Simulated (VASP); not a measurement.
A convergence study with VASP on K (space group Im-3m): a few settings are varied, all else stays as given below, so the limit is that of these other settings.

```
K
1.0
   -2.65320     2.65320     2.65320
    2.65320    -2.65320     2.65320
    2.65320     2.65320    -2.65320
K
1
Direct
  0.00000   0.00000   0.00000
```

Calculation: PBE GGA, VASP's PBE PAW potentials (set 64) (plane waves; VASP). The last row used: 300 eV cut-off, 15×15×15 Γ-centred mesh, Gaussian smearing of 0.010 eV, potentials K_sv.

```csv
setting,E extrapolated to zero smearing (eV/atom),pressure (GPa),irreducible k-points
SIGMA = 1.0,-1.0469,0.00,120
SIGMA = 0.5,-1.0454,-0.13,120
SIGMA = 0.3,-1.0453,-0.16,120
SIGMA = 0.2,-1.0451,-0.17,120
SIGMA = 0.1,-1.0446,-0.18,120
SIGMA = 0.05,-1.0445,-0.18,120
SIGMA = 0.02,-1.0444,-0.18,120
SIGMA = 0.01,-1.0443,-0.18,120
```

Left out are rungs that failed or repeat a setting and relaxations that didn't move; long series are thinned to 24 rows.

The structure is a typed K crystal (space group no. 229). The cell was not relaxed at this level.
